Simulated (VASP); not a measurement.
# Co3C (Pm-3m) in VASP: single point with r2SCAN

Aim: the single point of Co3C with r2SCAN.

Everything below comes from runs of VASP 6.6.1. Logs are shortened: lines on timing, memory, paths and dates and some standing lists are left out, and cuts for length are marked.

## 1. The cell of the first run

Symmetry: Pm-3m, No. 221, cubic system. The conventional cell has a = 3.394 Å, b = 3.394 Å, c = 3.394 Å, α = 90.00°, β = 90.00°, γ = 90.00°. Co (site symmetry 4/mmm) has 8 Co at 2.40 Å and 4 C at 2.40 Å within 3.2 Å. Within 3.2 Å of C (site symmetry m-3m) lie 12 Co at 2.40 Å.

## 2. Single point, r2SCAN, collinear spin, ferromagnetic start

Input file POSCAR:

```
Co3C
1.0
    3.3938170658      0.0000000000      0.0000000000
    0.0000000000      3.3938170658      0.0000000000
    0.0000000000      0.0000000000      3.3938170658
Co C
3 1
Direct
    0.0000000000      0.5000000000      0.5000000000
    0.5000000000      0.0000000000      0.5000000000
    0.5000000000      0.5000000000      0.0000000000
    0.0000000000      0.0000000000      0.0000000000
```

Input file INCAR.step1:

```
SYSTEM = Co3C
PREC = Accurate
ENCUT = 520
ISMEAR = 0
SIGMA = 0.1
LREAL = .False.
LASPH = .True.
NELM = 150
ISPIN = 2
MAGMOM = 2.24 2.24 2.24 0
LMAXMIX = 4
NBANDS = 28
GGA = PE
ALGO = Normal
EDIFF = 1E-4
LWAVE = .True.
LCHARG = .False.
```

Input file INCAR.step2:

```
SYSTEM = Co3C
PREC = Accurate
ENCUT = 520
EDIFF = 1E-7
ISMEAR = 0
SIGMA = 0.1
LREAL = .False.
LASPH = .True.
NELM = 150
ALGO = Normal
ISIF = 2
LWAVE = .False.
LCHARG = .True.
ISPIN = 2
MAGMOM = 2.24 2.24 2.24 0
LORBIT = 11
LMAXMIX = 4
METAGGA = R2SCAN
LMIXTAU = .True.
LELF = .True.
LVHAR = .True.
NBANDS = 28
ISTART = 1
```

Input file KPOINTS:

```
Automatic mesh
0
Gamma
  14 14 14
  0 0 0
```

Potentials or basis: VASP PAW PBE potentials, release 64 (Co, C).

Run with:

```bash
$ cat potpaw_PBE.64/Co/POTCAR potpaw_PBE.64/C/POTCAR > POTCAR
$ cp INCAR.step1 INCAR
$ mpirun -np 1 vasp_std > vasp.out
$ cp INCAR.step2 INCAR
$ mpirun -np 1 vasp_std > vasp.out
```

OUTCAR:

```text
SYSTEM = Co3C
   PREC = Accurate
   ENCUT = 520
   EDIFF = 1E-7
   ISMEAR = 0
   LREAL = .False.
   LASPH = .True.
   NELM = 150
   ISIF = 2
   ISPIN = 2
   LORBIT = 11
   METAGGA = R2SCAN
   ISTART = 1

 ion  position               nearest neighbor table
   1  0.000  0.500  0.500-   2 2.40   3 2.40   4 2.40   3 2.40   4 2.40   2 2.40   4 2.40   4 2.40
                             2 2.40   3 2.40   3 2.40   2 2.40
   2  0.500  0.000  0.500-   1 2.40   3 2.40   4 2.40   3 2.40   4 2.40   1 2.40   3 2.40   3 2.40
                             1 2.40   4 2.40   4 2.40   1 2.40
   3  0.500  0.500  0.000-   1 2.40   2 2.40   4 2.40   1 2.40   2 2.40   2 2.40   4 2.40   2 2.40
                             1 2.40   4 2.40   1 2.40   4 2.40
   4  0.000  0.000  0.000-   1 2.40   2 2.40   3 2.40   1 2.40   2 2.40   1 2.40   3 2.40   1 2.40
                             2 2.40   3 2.40   2 2.40   3 2.40

  LATTYP: Found a simple cubic cell.
 ALAT       =     3.3938170658

  Lattice vectors:

 A1 = (   3.3938170658,   0.0000000000,   0.0000000000)
 A2 = (   0.0000000000,   3.3938170658,   0.0000000000)
 A3 = (   0.0000000000,   0.0000000000,   3.3938170658)

Analysis of symmetry for initial positions (statically):
=====================================================================
 Subroutine PRICEL returns:
 Original cell was already a primitive cell.

 Routine SETGRP: Setting up the symmetry group for a
 simple cubic supercell.

 Subroutine GETGRP returns: Found 48 space group operations
 (whereof 48 operations were pure point group operations)
 out of a pool of 48 trial point group operations.

The static configuration has the point symmetry O_h .

Analysis of symmetry for dynamics (positions and initial velocities):
=====================================================================
 Subroutine PRICEL returns:
 Original cell was already a primitive cell.

 Routine SETGRP: Setting up the symmetry group for a
 simple cubic supercell.

 Subroutine GETGRP returns: Found 48 space group operations
 (whereof 48 operations were pure point group operations)
 out of a pool of 48 trial point group operations.

The dynamic configuration has the point symmetry O_h .

Analysis of structural, dynamic, and magnetic symmetry:
=====================================================================
 Subroutine PRICEL returns:
 Original cell was already a primitive cell.

 Routine SETGRP: Setting up the symmetry group for a
 simple cubic supercell.

 Subroutine GETGRP returns: Found 48 space group operations
 (whereof 48 operations were pure point group operations)
 out of a pool of 48 trial point group operations.

The overall configuration has the point symmetry O_h .

 Subroutine INISYM returns: Found 48 space group operations
 (whereof 48 operations are pure point group operations),
[... 134 lines left out ...]
  volume of cell :       39.09
 maximum number of plane-waves:      1070
 NGX is ok and might be reduce to    28
   NGX = 13   NGY = 13   NGZ = 13

 number of electron      31.0000031 magnetization       6.1599172

 Free energy of the ion-electron system (eV)
  ---------------------------------------------------
  ext. energy  EPLUGINS =         0.00000000
  ---------------------------------------------------
  free energy    TOTEN  =       -46.12582448 eV

  energy without entropy =      -46.11033671  energy(sigma->0) =      -46.11808060

 E-fermi :  10.6661     XC(G=0): -14.4400

 val. band max:       10.6648682836   @ k =   0.2857   0.2143   0.0000
 cond. band min:      10.6707425310   @ k =   0.5000   0.3571   0.2857
 fundamental gap:      0.0058742474
 Fermi energy:        10.6660820903

 spin component 1

 k-point     1 :       0.0000    0.0000    0.0000
  band No.  band energies     occupation
      1      -3.3317      1.00000
      2       2.8642      1.00000
      3       5.0026      1.00000
      4       5.0026      1.00000
      5       5.0026      1.00000
      6       5.4210      1.00000
[... 709 lines left out ...]
     26      24.1571      0.00000
     27      25.4129      0.00000

 [... further k-points ...]

 spin component 2

 k-point     1 :       0.0000    0.0000    0.0000
  band No.  band energies     occupation
      1      -3.2412      1.00000
      2       4.3013      1.00000
      3       6.7240      1.00000
      4       6.7242      1.00000
      5       6.9947      1.00000
      6       6.9948      1.00000
[... 709 lines left out ...]
     26      25.1517      0.00000
     27      26.1079      0.00000

 [... further k-points ...]

 [bands above 27 left out]

------------------------ aborting loop because EDIFF is reached ----------------------------------------

  FORCE on cell =-STRESS in cart. coord.  units (eV):
  Direction    XX          YY          ZZ          XY          YZ          ZX
  --------------------------------------------------------------------------------------
  -------------------------------------------------------------------------------------
  Total       -0.0132954     -0.0132954     -0.0132954      0.0000000      0.0000000      0.0000000
  in kB       -0.5449362     -0.5449362     -0.5449362      0.0000000      0.0000000      0.0000000
  external PRESSURE =      -0.5449362 kB  Pullay stress =       0.0000000 kB

 VOLUME and BASIS-vectors are now :
 -----------------------------------------------------------------------------
  energy-cutoff  :      520.00
  volume of cell :       39.09
      direct lattice vectors                 reciprocal lattice vectors
     3.393817066  0.000000000  0.000000000     0.294653477  0.000000000  0.000000000
     0.000000000  3.393817066  0.000000000     0.000000000  0.294653477  0.000000000
     0.000000000  0.000000000  3.393817066     0.000000000  0.000000000  0.294653477

 POSITION                                       TOTAL-FORCE (eV/Angst)
 -----------------------------------------------------------------------------------
      0.00000      1.69691      1.69691         0.000000      0.000000      0.000000
      1.69691      0.00000      1.69691         0.000000      0.000000      0.000000
      1.69691      1.69691      0.00000         0.000000      0.000000      0.000000
      0.00000      0.00000      0.00000         0.000000      0.000000      0.000000
 -----------------------------------------------------------------------------------
    total drift:                                0.000000      0.000000      0.000000

  FREE ENERGIE OF THE ION-ELECTRON SYSTEM (eV)
  ---------------------------------------------------
  free  energy   TOTEN  =       -46.1258244813 eV

  energy  without entropy=      -46.1103367124  energy(sigma->0) =      -46.11808060

 total charge

# of ion       s       p       d       tot
------------------------------------------
    1        0.468   0.563   7.271   8.301
    2        0.468   0.563   7.271   8.301
    3        0.468   0.563   7.271   8.301
    4        0.866   1.290   0.000   2.156
--------------------------------------------------
tot          2.269   2.979  21.812  27.061

 magnetization (x)

# of ion       s       p       d       tot
------------------------------------------
    1        0.013  -0.004   2.027   2.036
    2        0.013  -0.004   2.027   2.036
    3        0.013  -0.004   2.027   2.036
    4        0.059   0.018   0.000   0.077
--------------------------------------------------
tot          0.098   0.006   6.080   6.184
```

OSZICAR.step1:

```text
N       E                     dE             d eps       ncg     rms          rms(c)
DAV:   1     0.194837183810E+03    0.19484E+03   -0.13673E+04 13512   0.146E+03
DAV:   2    -0.151596846582E+02   -0.21000E+03   -0.19322E+03 13612   0.287E+02
DAV:   3    -0.296598562047E+02   -0.14500E+02   -0.13408E+02 14896   0.893E+01
DAV:   4    -0.300437341628E+02   -0.38388E+00   -0.38110E+00 14772   0.141E+01
DAV:   5    -0.300552872261E+02   -0.11553E-01   -0.11552E-01 17392   0.220E+00    0.212E+01
DAV:   6    -0.299467477420E+02    0.10854E+00   -0.25085E+01 16564   0.808E+01    0.186E+01
DAV:   7    -0.265863245712E+02    0.33604E+01   -0.67983E+00 16392   0.433E+01    0.572E+00
DAV:   8    -0.265418869885E+02    0.44438E-01   -0.46623E-01 14868   0.502E+00    0.310E+00
DAV:   9    -0.265309166907E+02    0.10970E-01   -0.22727E-02 17340   0.136E+00    0.723E-01
DAV:  10    -0.265272822765E+02    0.36344E-02   -0.47525E-03 17872   0.715E-01    0.346E-01
DAV:  11    -0.265269982714E+02    0.28401E-03   -0.24636E-03 17236   0.341E-01    0.144E-01
DAV:  12    -0.265271376938E+02   -0.13942E-03   -0.21344E-04 10544   0.187E-01    0.142E-01
DAV:  13    -0.265271995684E+02   -0.61875E-04   -0.85894E-05  7952   0.901E-02
   1 F= -.26527200E+02 E0= -.26506134E+02  d E =-.421320E-01  mag=     3.9874
```

It took 31 min on 1 thread of Intel Xeon 8259CL, shared host; peak memory 0.33 GiB.

Results:

```
Free energy                                           : -46.1258 eV
Pressure                                              : -0.1 GPa
Net moment                                            : 6.16 μB per cell
Site moments                                          : Co +2.04; C +0.08 μB
Valence electrons inside the program's atomic spheres : Co 8.30; C 2.16
```

Caveat: the PAW data sets were made with another functional, which shifts forces and pressure a little.
